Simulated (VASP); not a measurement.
Method: PBE GGA with D3 dispersion (Becke-Johnson damping), VASP's PBE PAW potentials (set 64) (plane waves; VASP).

VASP input:

**INCAR**
```
SYSTEM=Ge(111) with 4 Br
PREC=Normal; ENCUT=450; LREAL=Auto
LASPH=.TRUE.; SYMPREC=1E-4
EDIFF=1E-5; NELM=100; NELMIN=4
ALGO=Normal; LMAXMIX=4
ISMEAR=0; SIGMA=0.05
GGA=PE; IVDW=12
IBRION=2; NSW=70; ISIF=2
EDIFFG=-0.03
LWAVE=.TRUE.; LCHARG=.FALSE.
DIPOL=0.5 0.5 0.5
LDIPOL=.TRUE.; IDIPOL=3
```

KPOINTS:
```
Automatic mesh
0
Gamma
4 4 1
0 0 0
```

### POSCAR
```
Ge(111) with 4 Br
1.0
  8.1458700000   0.0000000000   0.0000000000
 -4.0729350000   7.0545300000   0.0000000000
  0.0000000000   0.0000000000  29.7179970000
Ge H Br
32 4 4
Cartesian
  0.0000000000   0.0000000000   9.0800070854
  0.0000040729   2.3515076485   9.9113977695
  0.0000040729   2.3515076485  12.4055401037
  2.0364634271   1.1757573515  13.2369307877
  2.0364634271   1.1757573515  15.7310731220
  0.0000000000   0.0000000000  16.5624638060
  0.0000000000   0.0000000000  19.0566061403
  0.0000040729   2.3515076485  19.8879968243
 -2.0364675000   3.5272650000   9.0800070854
 -2.0364634271   5.8787726485   9.9113977695
 -2.0364634271   5.8787726485  12.4055401037
 -0.0000040729   4.7030223515  13.2369307877
 -0.0000040729   4.7030223515  15.7310731220
 -2.0364675000   3.5272650000  16.5624638060
 -2.0364675000   3.5272650000  19.0566061403
 -2.0364634271   5.8787726485  19.8879968243
  4.0729350000   0.0000000000   9.0800070854
  4.0729390729   2.3515076485   9.9113977695
  4.0729390729   2.3515076485  12.4055401037
  6.1093984271   1.1757573515  13.2369307877
  6.1093984271   1.1757573515  15.7310731220
  4.0729350000   0.0000000000  16.5624638060
  4.0729350000   0.0000000000  19.0566061403
  4.0729390729   2.3515076485  19.8879968243
  2.0364675000   3.5272650000   9.0800070854
  2.0364715729   5.8787726485   9.9113977695
  2.0364715729   5.8787726485  12.4055401037
  4.0729309271   4.7030223515  13.2369307877
  4.0729309271   4.7030223515  15.7310731220
  2.0364675000   3.5272650000  16.5624638060
  2.0364675000   3.5272650000  19.0566061403
  2.0364715729   5.8787726485  19.8879968243
  0.0000000000   0.0000000000   7.4999903389
 -2.0364675000   3.5272650000   7.4999903389
  4.0729350000   0.0000000000   7.4999903389
  2.0364675000   3.5272650000   7.4999903389
 -2.0364634271   5.8787726485  22.2180066611
  0.0000040729   2.3515076485  22.2180066611
  2.0364715729   5.8787726485  22.2180066611
  4.0729390729   2.3515076485  22.2180066611
```

POTCAR, in this order: Ge H Br (PBE.64 set). Program: vasp_std.

The run wrote:

### OSZICAR
```
...
  20 F= -.17442945E+03 E0= -.17442909E+03  d E =-.848525E-03
       N       E                     dE             d eps       ncg     rms          rms(c)
DAV:   1    -0.165582494837E+03    0.14862E-02   -0.27807E-02   808   0.410E-01    0.970E-02
DAV:   2    -0.165582646209E+03   -0.15137E-03   -0.16431E-03   971   0.914E-02    0.361E-02
DAV:   3    -0.165582639299E+03    0.69103E-05   -0.35425E-05   792   0.187E-02    0.289E-02
DAV:   4    -0.165582639441E+03   -0.14219E-06   -0.32549E-05   702   0.145E-02
  21 F= -.17442994E+03 E0= -.17442957E+03  d E =-.133141E-02
       N       E                     dE             d eps       ncg     rms          rms(c)
DAV:   1    -0.165579037072E+03    0.36022E-02   -0.11104E-01   808   0.820E-01    0.193E-01
DAV:   2    -0.165579635027E+03   -0.59796E-03   -0.65796E-03   971   0.183E-01    0.751E-02
DAV:   3    -0.165579604429E+03    0.30598E-04   -0.14699E-04   984   0.369E-02    0.613E-02
DAV:   4    -0.165579595903E+03    0.85265E-05   -0.10315E-04   875   0.260E-02    0.246E-02
DAV:   5    -0.165579599033E+03   -0.31299E-05   -0.22329E-05   590   0.142E-02
  22 F= -.17443055E+03 E0= -.17443019E+03  d E =-.194834E-02
       N       E                     dE             d eps       ncg     rms          rms(c)
DAV:   1    -0.165569656361E+03    0.99395E-02   -0.44136E-01   808   0.164E+00    0.389E-01
DAV:   2    -0.165572015198E+03   -0.23588E-02   -0.26076E-02   971   0.365E-01    0.149E-01
DAV:   3    -0.165571895983E+03    0.11921E-03   -0.59265E-04   992   0.734E-02    0.122E-01
DAV:   4    -0.165571854995E+03    0.40988E-04   -0.38915E-04   947   0.505E-02    0.497E-02
DAV:   5    -0.165571863379E+03   -0.83835E-05   -0.87286E-05   912   0.274E-02
  23 F= -.17443016E+03 E0= -.17442978E+03  d E =-.154900E-02
       N       E                     dE             d eps       ncg     rms          rms(c)
DAV:   1    -0.165575857511E+03   -0.40025E-02   -0.15473E-01   808   0.966E-01    0.211E-01
DAV:   2    -0.165576672990E+03   -0.81548E-03   -0.90743E-03   963   0.216E-01    0.101E-01
DAV:   3    -0.165576624415E+03    0.48575E-04   -0.18466E-04  1008   0.414E-02    0.821E-02
DAV:   4    -0.165576597408E+03    0.27007E-04   -0.16515E-04   899   0.336E-02    0.336E-02
DAV:   5    -0.165576598773E+03   -0.13652E-05   -0.45253E-05   792   0.196E-02
  24 F= -.17443056E+03 E0= -.17443019E+03  d E =-.195714E-02
       N       E                     dE             d eps       ncg     rms          rms(c)
DAV:   1    -0.165575206078E+03    0.13913E-02   -0.52290E-02   808   0.562E-01    0.110E-01
DAV:   2    -0.165575519005E+03   -0.31293E-03   -0.33891E-03   968   0.130E-01    0.519E-02
DAV:   3    -0.165575507848E+03    0.11157E-04   -0.83141E-05  1008   0.263E-02    0.414E-02
DAV:   4    -0.165575503401E+03    0.44471E-05   -0.43662E-05   832   0.180E-02
  25 F= -.17443181E+03 E0= -.17443145E+03  d E =-.124409E-02
       N       E                     dE             d eps       ncg     rms          rms(c)
DAV:   1    -0.165573783411E+03    0.17244E-02   -0.30487E-02   808   0.429E-01    0.915E-02
DAV:   2    -0.165573965639E+03   -0.18223E-03   -0.19847E-03   968   0.993E-02    0.331E-02
DAV:   3    -0.165573959271E+03    0.63687E-05   -0.52246E-05   920   0.214E-02    0.259E-02
DAV:   4    -0.165573958553E+03    0.71820E-06   -0.26176E-05   656   0.135E-02
  26 F= -.17443205E+03 E0= -.17443170E+03  d E =-.148659E-02
       N       E                     dE             d eps       ncg     rms          rms(c)
DAV:   1    -0.165573852778E+03    0.10649E-03   -0.38642E-02   832   0.463E-01    0.644E-02
DAV:   2    -0.165574073921E+03   -0.22114E-03   -0.27936E-03   987   0.116E-01    0.354E-02
DAV:   3    -0.165574076822E+03   -0.29014E-05   -0.21855E-04   976   0.393E-02    0.223E-02
DAV:   4    -0.165574073495E+03    0.33273E-05   -0.20745E-05   603   0.112E-02
  27 F= -.17443403E+03 E0= -.17443364E+03  d E =-.197951E-02
       N       E                     dE             d eps       ncg     rms          rms(c)
DAV:   1    -0.165566538149E+03    0.75387E-02   -0.34649E-01   832   0.139E+00    0.190E-01
DAV:   2    -0.165568512070E+03   -0.19739E-02   -0.24987E-02   987   0.346E-01    0.102E-01
DAV:   3    -0.165568519676E+03   -0.76058E-05   -0.18337E-03   976   0.115E-01    0.683E-02
DAV:   4    -0.165568491911E+03    0.27764E-04   -0.20699E-04  1019   0.332E-02    0.433E-02
DAV:   5    -0.165568473881E+03    0.18030E-04   -0.54403E-05   944   0.215E-02    0.101E-02
DAV:   6    -0.165568472577E+03    0.13038E-05   -0.72245E-06   488   0.835E-03
  28 F= -.17443409E+03 E0= -.17443356E+03  d E =-.203798E-02
       N       E                     dE             d eps       ncg     rms          rms(c)
DAV:   1    -0.165571820623E+03   -0.33467E-02   -0.70026E-02   832   0.623E-01    0.840E-02
DAV:   2    -0.165572217124E+03   -0.39650E-03   -0.49919E-03   979   0.154E-01    0.446E-02
DAV:   3    -0.165572223222E+03   -0.60982E-05   -0.37050E-04   976   0.510E-02    0.301E-02
DAV:   4    -0.165572220713E+03    0.25096E-05   -0.38832E-05   819   0.145E-02
  29 F= -.17443528E+03 E0= -.17443482E+03  d E =-.323031E-02
       N       E                     dE             d eps       ncg     rms          rms(c)
DAV:   1    -0.165573248181E+03   -0.10250E-02   -0.84571E-03   832   0.217E-01    0.317E-02
DAV:   2    -0.165573294627E+03   -0.46446E-04   -0.61174E-04  1000   0.544E-02    0.179E-02
DAV:   3    -0.165573295613E+03   -0.98583E-06   -0.51209E-05   888   0.189E-02    0.115E-02
DAV:   4    -0.165573295328E+03    0.28505E-06   -0.51893E-06   472   0.572E-03
  30 F= -.17443547E+03 E0= -.17443503E+03  d E =-.341889E-02
       N       E                     dE             d eps       ncg     rms          rms(c)
DAV:   1    -0.165573859435E+03   -0.56382E-03   -0.13385E-02   832   0.273E-01    0.378E-02
DAV:   2    -0.165573934832E+03   -0.75397E-04   -0.97213E-04   987   0.684E-02    0.204E-02
DAV:   3    -0.165573935560E+03   -0.72785E-06   -0.76346E-05   960   0.232E-02    0.138E-02
DAV:   4    -0.165573934634E+03    0.92579E-06   -0.67125E-06   467   0.648E-03
  31 F= -.17443500E+03 E0= -.17443459E+03  d E =-.294764E-02
       N       E                     dE             d eps       ncg     rms          rms(c)
DAV:   1    -0.165573495858E+03    0.43970E-03   -0.84092E-03   824   0.215E-01    0.287E-02
DAV:   2    -0.165573545048E+03   -0.49190E-04   -0.60263E-04   971   0.535E-02    0.147E-02
DAV:   3    -0.165573545475E+03   -0.42771E-06   -0.41456E-05   816   0.174E-02    0.992E-03
DAV:   4    -0.165573544792E+03    0.68357E-06   -0.47651E-06   424   0.556E-03
  32 F= -.17443548E+03 E0= -.17443505E+03  d E =-.343210E-02
       N       E                     dE             d eps       ncg     rms          rms(c)
DAV:   1    -0.165573473305E+03    0.72170E-04   -0.62276E-05   743   0.193E-02    0.336E-03
DAV:   2    -0.165573473593E+03   -0.28791E-06   -0.43440E-06   404   0.542E-03    0.207E-03
DAV:   3    -0.165573473789E+03   -0.19576E-06   -0.14202E-06   404   0.297E-03    0.108E-03
DAV:   4    -0.165573473843E+03   -0.54394E-07   -0.42872E-07   404   0.159E-03
  33 F= -.17443549E+03 E0= -.17443506E+03  d E =-.343852E-02
       N       E                     dE             d eps       ncg     rms          rms(c)
DAV:   1    -0.165572259259E+03    0.12145E-02   -0.30498E-02   816   0.442E-01    0.501E-02
DAV:   2    -0.165572366059E+03   -0.10680E-03   -0.15831E-03  1008   0.852E-02    0.279E-02
DAV:   3    -0.165572362641E+03    0.34188E-05   -0.11089E-04   984   0.300E-02    0.167E-02
DAV:   4    -0.165572359653E+03    0.29881E-05   -0.19715E-05   603   0.112E-02
  34 F= -.17443588E+03 E0= -.17443540E+03  d E =-.389993E-03
```

File OUTCAR:
```
------------------------ aborting loop because EDIFF is reached ----------------------------------------
 Edisp (eV)   -8.86352
  FORCE on cell =-STRESS in cart. coord.  units (eV):
  Direction    XX          YY          ZZ          XY          YZ          ZX
  --------------------------------------------------------------------------------------
  Total      -3.24197    -3.24197    -0.80332    -0.00000     0.00000     0.00000
  in kB      -3.04154    -3.04154    -0.75366    -0.00000     0.00000     0.00000
  external pressure =       -2.28 kB  Pullay stress =        0.00 kB
  volume of cell :     1707.75
      direct lattice vectors                 reciprocal lattice vectors
     8.145870000  0.000000000  0.000000000     0.122761596  0.070876444  0.000000000
    -4.072935000  7.054530000  0.000000000     0.000000000  0.141752888  0.000000000
     0.000000000  0.000000000 29.717997000     0.000000000  0.000000000  0.033649643
 POSITION                                       TOTAL-FORCE (eV/Angst)
 -----------------------------------------------------------------------------------
     -0.00000      0.00000      9.16388         0.000000     -0.000000      0.000657
      0.00000      2.35151      9.94617         0.000000      0.000000      0.025009
      0.00000      2.35151     12.42038        -0.000000     -0.000000     -0.020477
      2.03646      1.17576     13.23945         0.000000     -0.000000     -0.020001
      2.03646      1.17576     15.71524        -0.000000      0.000000     -0.016852
     -0.00000      0.00000     16.53498        -0.000000     -0.000000      0.019858
     -0.00000      0.00000     19.02014        -0.000000     -0.000000      0.029316
      0.00000      2.35151     19.80864         0.000000      0.000000     -0.008839
     -2.03647      3.52726      9.16388        -0.000000     -0.000000      0.000657
     -2.03646      5.87877      9.94617        -0.000000      0.000000      0.025009
     -2.03646      5.87877     12.42038        -0.000000      0.000000     -0.020477
     -0.00000      4.70302     13.23945         0.000000     -0.000000     -0.020001
     -0.00000      4.70302     15.71524         0.000000      0.000000     -0.016852
      6.10940      3.52726     16.53498        -0.000000     -0.000000      0.019858
     -2.03647      3.52726     19.02014         0.000000     -0.000000      0.029316
     -2.03646      5.87877     19.80864        -0.000000      0.000000     -0.008839
      4.07294      0.00000      9.16388        -0.000000     -0.000000      0.000657
      4.07294      2.35151      9.94617         0.000000      0.000000      0.025009
      4.07294      2.35151     12.42038        -0.000000     -0.000000     -0.020477
      6.10940      1.17576     13.23945         0.000000     -0.000000     -0.020001
      6.10940      1.17576     15.71524         0.000000      0.000000     -0.016852
      4.07294      0.00000     16.53498         0.000000     -0.000000      0.019858
      4.07294      0.00000     19.02014        -0.000000     -0.000000      0.029316
      4.07294      2.35151     19.80864         0.000000      0.000000     -0.008839
      2.03647      3.52726      9.16388        -0.000000     -0.000000      0.000657
      2.03647      5.87877      9.94617        -0.000000      0.000000      0.025009
      2.03647      5.87877     12.42038        -0.000000     -0.000000     -0.020477
      4.07293      4.70302     13.23945         0.000000     -0.000000     -0.020001
      4.07293      4.70302     15.71524         0.000000     -0.000000     -0.016852
      2.03647      3.52726     16.53498        -0.000000     -0.000000      0.019858
      2.03647      3.52726     19.02014         0.000000     -0.000000      0.029316
      2.03647      5.87877     19.80864         0.000000      0.000000     -0.008839
     -0.00000      0.00000      7.59546         0.000000     -0.000000      0.003452
     -2.03647      3.52726      7.59546         0.000000     -0.000000      0.003452
      4.07294      0.00000      7.59546         0.000000     -0.000000      0.003452
      2.03647      3.52726      7.59546         0.000000     -0.000000      0.003452
     -2.03646      5.87877     22.14567        -0.000000      0.000000     -0.012124
      0.00000      2.35151     22.14567        -0.000000     -0.000000     -0.012124
      2.03647      5.87877     22.14567        -0.000000      0.000000     -0.012124
      4.07294      2.35151     22.14567         0.000000      0.000000     -0.012124
 -----------------------------------------------------------------------------------
    total drift:                               -0.013150      0.007594      0.029128
  FREE ENERGIE OF THE ION-ELECTRON SYSTEM (eV)
  ---------------------------------------------------
  free  energy   TOTEN  =      -174.4358784753 eV

  energy  without entropy=     -174.4349205795  energy(sigma->0) =     -174.43539953

 reached required accuracy - stopping structural energy minimisation
```
(Selected blocks of OUTCAR.)

CONTCAR:
```
Ge(111) with 4 Br
   1.00000000000000
     8.1458700000000004    0.0000000000000000    0.0000000000000000
    -4.0729350000000002    7.0545299999999997    0.0000000000000000
     0.0000000000000000    0.0000000000000000   29.7179970000000004
  Ge              H               Br
    32     4     4
Direct
     0.0000000000000000    0.0000000000000000    0.3083614376248900
     0.1666669999999968    0.3333330000000032    0.3346850718457274
     0.1666669999999968    0.3333330000000032    0.4179412128477450
     0.3333330000000032    0.1666669999999968    0.4455029146815574
     0.3333330000000032    0.1666669999999968    0.5288121942535928
     0.0000000000000000    0.0000000000000000    0.5563962777390353
     0.0000000000000000    0.0000000000000000    0.6400209938861446
     0.1666669999999968    0.3333330000000032    0.6665535077198195
     0.0000000000000000    0.5000000000000000    0.3083614376248900
     0.1666669999999968    0.8333330000000032    0.3346850718457274
     0.1666669999999968    0.8333330000000032    0.4179412128477450
     0.3333330000000032    0.6666669999999968    0.4455029146815574
     0.3333330000000032    0.6666669999999968    0.5288121942535928
     1.0000000000000000    0.5000000000000000    0.5563962777390353
     0.0000000000000000    0.5000000000000000    0.6400209938861446
     0.1666669999999968    0.8333330000000032    0.6665535077198195
     0.5000000000000000    0.0000000000000000    0.3083614376248900
     0.6666669999999968    0.3333330000000032    0.3346850718457274
     0.6666669999999968    0.3333330000000032    0.4179412128477450
     0.8333330000000032    0.1666669999999968    0.4455029146815574
     0.8333330000000032    0.1666669999999968    0.5288121942535928
     0.5000000000000000    0.0000000000000000    0.5563962777390353
     0.5000000000000000    0.0000000000000000    0.6400209938861446
     0.6666669999999968    0.3333330000000032    0.6665535077198195
     0.5000000000000000    0.5000000000000000    0.3083614376248900
     0.6666669999999968    0.8333330000000032    0.3346850718457274
     0.6666669999999968    0.8333330000000032    0.4179412128477450
     0.8333330000000032    0.6666669999999968    0.4455029146815574
     0.8333330000000032    0.6666669999999968    0.5288121942535928
     0.5000000000000000    0.5000000000000000    0.5563962777390353
     0.5000000000000000    0.5000000000000000    0.6400209938861446
     0.6666669999999968    0.8333330000000032    0.6665535077198195
     0.0000000000000000    0.0000000000000000    0.2555845841377761
     0.0000000000000000    0.5000000000000000    0.2555845841377761
     0.5000000000000000    0.0000000000000000    0.2555845841377761
     0.5000000000000000    0.5000000000000000    0.2555845841377761
     0.1666669999999968    0.8333330000000032    0.7451938052637097
     0.1666669999999968    0.3333330000000032    0.7451938052637097
     0.6666669999999968    0.8333330000000032    0.7451938052637097
     0.6666669999999968    0.3333330000000032    0.7451938052637097
```

The cell is a thin slab with vacuum, built from Ge (diamond).
